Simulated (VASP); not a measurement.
# CdC2 (I4/mmm) in VASP: a series of runs, part 2 of 2

VASP 6.6.1.

### Step 3. Relaxation of cell and atoms, PBEsol

This run uses another cell than the first one, of 15.73 Å³/atom, 0.992 times its volume.

The input, INCAR:

```
SYSTEM = CdC2
  PREC = Accurate
  ENCUT = 600
  EDIFF = 1E-7
  ISMEAR = 0
  SIGMA = 0.02
  LREAL = .FALSE.
  LASPH = .TRUE.
  NELM = 100
  ALGO = Normal
  ISIF = 3
  LWAVE = .FALSE.
  LCHARG = .FALSE.
  GGA = PS
  IBRION = 2
  NSW = 100
  EDIFFG = -0.005
```

The input, KPOINTS:

```
Automatic mesh
0
G
  8 8 8
  0 0 0
```

The input, POSCAR:

```
CdC2
1.0
   -2.0844960266      2.0844960266      2.7155932366
    2.0844960266     -2.0844960266      2.7155932366
    2.0844960266      2.0844960266     -2.7155932366
Cd C
1 2
Direct
    0.0000000000      0.0000000000      0.0000000000
    0.6145613471      0.6145613471      0.0000000000
    0.3854386529      0.3854386529      0.0000000000
```

Potentials or basis: VASP PAW PBE potentials, release 64 (Cd, C).

Launch:

```sh
$ cat potpaw_PBE.64/Cd/POTCAR potpaw_PBE.64/C/POTCAR > POTCAR
$ mpirun -np 1 vasp_std > vasp.out
```

OUTCAR:

```text
SYSTEM = CdC2
   PREC = Accurate
   ENCUT = 600
   EDIFF = 1E-7
   ISMEAR = 0
   LREAL = .FALSE.
   LASPH = .TRUE.
   NELM = 100
   ISIF = 3
   GGA = PS
   IBRION = 2
   NSW = 100
   EDIFFG = -0.005

 ion  position               nearest neighbor table
   1  0.000  0.000  0.000-   2 2.09   3 2.09
   2  0.615  0.615  0.000-   3 1.24   1 2.09
   3  0.385  0.385  0.000-   2 1.24   1 2.09

  LATTYP: Found a body centered tetragonal cell.
 ALAT       =     4.1689920532
 C/A-ratio  =     1.3027576939

  Lattice vectors:

 A1 = (  -2.0844960266,   2.0844960266,   2.7155932366)
 A2 = (   2.0844960266,  -2.0844960266,   2.7155932366)
 A3 = (   2.0844960266,   2.0844960266,  -2.7155932366)

Analysis of symmetry for initial positions (statically):
[... 307 lines left out ...]
      9      -0.6632      2.00000
     10      -0.6632      2.00000
     11       5.4457      0.00000
     12       5.4457      0.00000
     13       7.1783      0.00000
     14       9.8489      0.00000
[... 427 lines left out ...]
--------------------------------------- Ionic step        5  -------------------------------------------

 number of electron      19.9999997 magnetization

 Free energy of the ion-electron system (eV)
  ---------------------------------------------------
  ext. energy  EPLUGINS =         0.00000000
  ---------------------------------------------------
  free energy    TOTEN  =       -17.12177629 eV

  energy without entropy =      -17.12177629  energy(sigma->0) =      -17.12177629

 E-fermi :   0.5133     XC(G=0): -10.0090

 val. band max:        0.4174513049   @ k =  -0.2500   0.2500   0.2500
 cond. band min:       3.8047029543   @ k =   0.5000  -0.0000   0.0000
 fundamental gap:      3.3872516494
 Fermi energy:         0.5132699902

 k-point     1 :       0.0000    0.0000    0.0000
  band No.  band energies     occupation
      1     -12.7777      2.00000
      2      -7.4940      2.00000
      3      -6.7189      2.00000
      4      -6.7189      2.00000
      5      -6.5346      2.00000
      6      -6.5283      2.00000
      7      -3.4289      2.00000
      8      -3.1094      2.00000
      9      -0.6121      2.00000
     10      -0.6121      2.00000
     11       5.4476      0.00000
     12       5.4476      0.00000
     13       7.2991      0.00000
     14       9.8857      0.00000
[... 421 lines left out ...]
  FREE ENERGIE OF THE ION-ELECTRON SYSTEM (eV)
  ---------------------------------------------------
  free  energy   TOTEN  =       -17.1217762891 eV

  energy  without entropy=      -17.1217762891  energy(sigma->0) =      -17.12177629

 reached required accuracy - stopping structural energy minimisation
```

OSZICAR:

```text
N       E                     dE             d eps       ncg     rms          rms(c)
DAV:   1     0.122247591291E+03    0.12225E+03   -0.11540E+04  1692   0.150E+03
[... 46 lines left out ...]
DAV:   2    -0.171225361598E+02    0.40784E-02   -0.12496E-02  1976   0.173E+00    0.273E-01
DAV:   3    -0.171218946409E+02    0.64152E-03   -0.12221E-03  1868   0.389E-01    0.171E-01
DAV:   4    -0.171217783178E+02    0.11632E-03   -0.16638E-04  1796   0.125E-01    0.239E-02
DAV:   5    -0.171217758949E+02    0.24229E-05   -0.12127E-05  1862   0.423E-02    0.667E-03
DAV:   6    -0.171217761511E+02   -0.25625E-06   -0.13635E-06  1784   0.142E-02    0.338E-03
DAV:   7    -0.171217762618E+02   -0.11062E-06   -0.11104E-07   934   0.272E-03    0.712E-04
DAV:   8    -0.171217762891E+02   -0.27342E-07   -0.14859E-08   838   0.141E-03
   5 F= -.17121776E+02 E0= -.17121776E+02  d E =-.445799E-03
```

CONTCAR:

```text
CdC2
   1.00000000000000
    -2.0854384280431670    2.0854384280431670    2.7264638767146243
     2.0854384280431670   -2.0854384280431670    2.7264638767146243
     2.0854384280431670    2.0854384280431670   -2.7264638767146243
  Cd              C
     1     2
Direct
     0.0000000000000000    0.0000000000000000    0.0000000000000000
     0.6142730108088928    0.6142730108088928    0.0000000000000000
     0.3857269891911072    0.3857269891911072    0.0000000000000000

  0.00000000E+00  0.00000000E+00  0.00000000E+00
  0.00000000E+00  0.00000000E+00  0.00000000E+00
  0.00000000E+00  0.00000000E+00  0.00000000E+00
```

Run time: 85 s. Hardware: 1 thread of Intel Xeon Platinum 8259CL at 2.50GHz (Skylake/Cascade Lake), shared host; peak memory 0.22 GiB.

What came out:

```
Free energy                            : -17.1218 eV
Relaxed volume                         : 15.81 Å³/atom
Relaxed cell                           : a = 4.016 Å, b = 4.016 Å, c = 4.016 Å, α = 117.44°, β = 117.44°, γ = 94.50°
Space group after relaxing (to 0.05 Å) : I4/mmm (No. 139)
Energy gained by relaxing              : 0.4 meV/atom
Ionic steps                            : 5
Pressure after relaxing                : 0.0 GPa
Band gap on the k mesh                 : 3.39 eV, indirect (least direct gap 3.95 eV)
```

The path:
```
step  energy change (eV)  largest force (eV/Å)  pressure (GPa)  volume (Å³)
   1              0.0000                0.0271            0.83        47.20
   2              0.0064                0.9202           -2.04        47.76
   3             -0.0008                0.2147            0.11        47.33
   4              0.0014                0.5194           -0.28        47.66
   5             -0.0012                0.0008           -0.01        47.43
```

Final structure:
```cif
data_structure
_symmetry_space_group_name_H-M 'P 1'
_symmetry_Int_Tables_number 1
_cell_length_a 4.0164
_cell_length_b 4.0164
_cell_length_c 4.0164
_cell_angle_alpha 117.439
_cell_angle_beta 117.439
_cell_angle_gamma 94.496
_cell_volume 47.43
loop_
_atom_site_label
_atom_site_type_symbol
_atom_site_fract_x
_atom_site_fract_y
_atom_site_fract_z
_atom_site_occupancy
Cd1 Cd 0.00000 0.00000 0.00000 1
C1 C 0.61427 0.61427 0.00000 1
C2 C 0.38573 0.38573 0.00000 1
```

Caveat: the standard files for N, O and F lose accuracy on very short bonds; the PAW data sets were made with another functional, which shifts forces and pressure a little. PBEsol gaps usually lie below the measured ones, often by a third to a half.
